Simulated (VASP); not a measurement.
Crystal: GaBiSe4.

```xyz
6
Lattice="-4.0077 4.0077 3.1632 4.0077 -4.0077 3.1632 4.0077 4.0077 -3.1632" Properties=species:S:1:pos:R:3 pbc="T T T"
Ga    0.0000    0.0000    0.0000
Bi    0.0000    0.0000    3.1632
Se    5.2769    1.2692    1.5816
Se   -1.2692    5.2769    1.5816
Se    1.2692    2.7385    1.5816
Se    2.7385   -1.2692    1.5816
```

The cell was built by a generator and needn't be a form met in nature.

| Property | Result |
| --- | --- |
| Program | VASP 6.6.1 |
| Task | relaxation of cell and atoms |
| Functional | PBE |
| Potentials or basis | VASP PAW PBE potentials, release 64 (Ga_d, Bi_d, Se) |
| Cutoff | 520 eV |
| k mesh | 3 × 3 × 3 |
| Occupations | gaussian, width 0.15 eV |
| Spin | no spin polarisation |

At the start: pressure -7.8 GPa; volume 33.87 Å³/atom.

Task: How do energy, volume and symmetry change on relaxing?

Result: Over 22 steps the energy falls by 751.3 meV/atom and the volume is 25.66 Å³/atom (-24.2 %); space group I422 (No. 97, to 0.05 Å).

The path:
```tsv
step	energy change (eV)	largest force (eV/Å)	pressure (GPa)	volume (Å³)
1	0.0000	0.1128	-7.79	203.22
2	-1.8640	0.6267	-3.44	158.51
3	-2.0400	0.8085	0.10	146.46
4	-2.0422	0.8297	0.86	145.11
5	-2.4138	0.9948	1.26	142.15
6	-3.7211	0.8962	6.85	132.04
7	13.4671	35.3523	90.01	107.67
8	-3.5615	1.0534	6.96	131.53
9	-2.3548	2.5292	24.61	120.13
10	-3.6080	0.8657	9.06	129.41
11	-3.5975	0.6344	10.78	127.92
12	-3.6994	0.4543	10.62	128.84
13	-3.8739	0.3257	10.85	131.50
14	-4.0579	0.1979	8.68	134.54
15	-4.4001	0.1406	3.23	143.95
16	-4.3452	0.6658	-3.46	164.05
17	-4.4800	0.4034	-0.35	152.95
18	-4.4808	0.3847	0.04	152.15
19	-4.4886	0.3263	-0.09	152.46
20	-4.5042	0.1408	-0.02	153.36
21	-4.4962	0.3221	0.26	155.17
22	-4.5077	0.0050	0.07	153.96
```

Final structure:
```
Ga Bi Se
1.0
    -3.21251    3.21251    3.72967
     3.21251   -3.21251    3.72967
     3.21251    3.21251   -3.72967
Ga Bi Se
1 1 4
Cartesian
  0.0000 0.0000 0.0000
  0.0000 0.0000 3.7297
  4.0532 0.8407 1.8648
  -0.8407 4.0532 1.8648
  0.8407 2.3718 1.8648
  2.3718 -0.8407 1.8648
```

Caveat: the k mesh is coarse (spacing up to 0.42 Å⁻¹), so the values aren't converged; the volume moved by over 15 % at a fixed basis, so the end points are rough; the relaxation stopped at a loose force limit of 0.08 eV/Å, so its end isn't a converged minimum.

Timing: the PBE cell relaxation behind this (6 atoms in its input) needed 9.9 min of wall time on one MPI rank of Intel Xeon Platinum 8259CL (Skylake/Cascade Lake). Command: `mpirun -np 1 vasp_std > vasp.out`. The host was shared with other jobs.
